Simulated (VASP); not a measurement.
A run of VASP 6.6.1 is set up as follows.

File INCAR:

```
SYSTEM = Cu5C2
PREC     = Accurate       ! precision mode
ENCUT    = 520            ! plane-wave cutoff, eV
EDIFF    = 1E-7           ! SCF threshold, eV
ISMEAR   = -1             ! smearing method
SIGMA    = 0.05           ! smearing width, eV
LREAL    = .FALSE.        ! projectors in reciprocal space
LASPH    = .TRUE.         ! aspherical terms in the spheres
NELM     = 60             ! most SCF steps
ALGO     = Normal         ! electronic algorithm
ISIF     = 2              ! what is computed and relaxed
LWAVE    = .FALSE.        ! write WAVECAR
LCHARG   = .TRUE.         ! write CHGCAR
GGA      = CA             ! functional
LELF     = .TRUE.         ! ELF
LVHAR    = .TRUE.       
LVACPOTAV= .TRUE.
```

File KPOINTS:

```
regular mesh
0
G
  12 12 1
  0 0 0
```

File POSCAR:

```
Cu5C2
1.0
    2.5560000000      0.0000000000      0.0000000000
   -1.2780000000      2.2135609321      0.0000000000
    0.0000000000      0.0000000000     24.5980000000
Cu C
5 2
Direct
    0.0000000000      0.0000000000      0.2642491259
    0.3333333333      0.6666666667      0.3490934222
    0.6666666667      0.3333333333      0.4339377185
    0.0000000000      0.0000000000      0.5187820148
    0.3333333333      0.6666666667      0.6036263111
    0.3333333333      0.6666666667      0.7357508741
    0.6666666667      0.3333333333      0.7357508741
```

Potentials or basis: VASP PAW LDA potentials, release 64 (Cu, C).

The run is started by

```bash
$ cat potpaw_LDA.64/Cu/POTCAR potpaw_LDA.64/C/POTCAR > POTCAR
$ mpirun -np 1 vasp_std > vasp.out
```

Q: Estimate the largest force.

A: 0.494 eV/Å.

Q: Predict the band gap on the k mesh.

A: None (metal or under the smearing width).

Forces on the atoms (eV/Å):
```
Cu   0.000  0.000  0.494
Cu   0.000  0.000  0.014
Cu   0.000  0.000  0.004
Cu   0.000  0.000  0.003
Cu   0.000  0.000 -0.448
C    0.000  0.000 -0.054
C    0.000  0.000 -0.013
```

Timing: the LDA single point behind this (7 atoms in its input) took 4.9 min of wall time on one MPI rank of Intel Xeon Platinum 8259CL (Skylake/Cascade Lake). The host was shared with other jobs, which can slow a run.
